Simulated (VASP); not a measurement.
A VASP 6.6.1 single-point calculation on SiO2

INCAR

```
LREAL = .FALSE.
LWAVE = .FALSE.
ENCUT = 450
ISIF = 2
NSW = 0
NBANDS = 25
LASPH = .TRUE.
LCHARG = .FALSE.
PREC = Accurate
SIGMA = 0.02
EDIFF = 1E-7
ISYM = 3
IBRION = -1
ISMEAR = -1
GGA = PE
NELM = 120
```

KPOINTS

```
KPOINTS created by Atomic Simulation Environment
0
Gamma
6 6 10
0 0 0
```

POSCAR

```
Si O
 1.0000000000000000
     4.1851887985999996    0.0000000000000000    0.0000000000000000
     0.0000000000000000    4.1851887985999996    0.0000000000000000
     0.0000000000000000    0.0000000000000000    2.7755934866000000
 Si  O
   2   4
Cartesian
 -0.0000000000000000  0.0000000000000000  0.0000000000000000
  2.0925943992999994  2.0925943992999994  1.3877967433000000
  1.2795915095950825  1.2795915095950825 -0.0000000000000000
  0.8130028897049167  3.3721859088950823  1.3877967433000000
  3.3721859088950823  0.8130028897049167  1.3877967433000000
  2.9055972890049162  2.9055972890049162  0.0000000000000000
```

The recommended PBE PAW datasets give the neutral cell 32 valence electrons.

Command

```
mpirun -np 1 vasp_std
```

Question: Predict the outcome of this run.

Answer: VASP stopped with an error.

OSZICAR

```
N       E                     dE             d eps       ncg     rms          rms(c)
DAV:   1     0.121108039910E+03    0.12111E+03   -0.16123E+04  3024   0.109E+03
DAV:   2    -0.444364230847E+02   -0.16554E+03   -0.15904E+03  3799   0.259E+02
DAV:   3    -0.507920892937E+02   -0.63557E+01   -0.63267E+01  4013   0.490E+01
DAV:   4    -0.508319675369E+02   -0.39878E-01   -0.39866E-01  3517   0.454E+00
DAV:   5    -0.508322995547E+02   -0.33202E-03   -0.33195E-03  3975   0.385E-01
```

Standard output (part)

```
POSCAR found type information on POSCAR SiO
 POSCAR found :  2 types and       6 ions
 LDA part: xc-table for (Slater+PW92), standard interpolation
 POSCAR, INCAR and KPOINTS ok, starting setup
 WAVECAR not read
 entering main loop
|                     _     ____    _    _    _____     _                     |
|                    | |   | |_) | | |  | | | |  __    | |                    |
|                    |_|   |  _ <  | |  | | | | |_ |   |_|                    |
|                     _    | |_) | | |__| | | |__| |    _                     |
|     internal error in CHECK_FULL_KPOINTS: KPOINTS_FULL not properly         |
|     initialised                                                             |
|     If you are not a developer, you should not encounter this problem.      |
|     Please submit a bug report.                                             |
```

The VASP run behind this (6 atoms in its input) lasted 14 s of wall time on one MPI rank of Intel Xeon Platinum 8488C. The host was shared, so the time is rough.
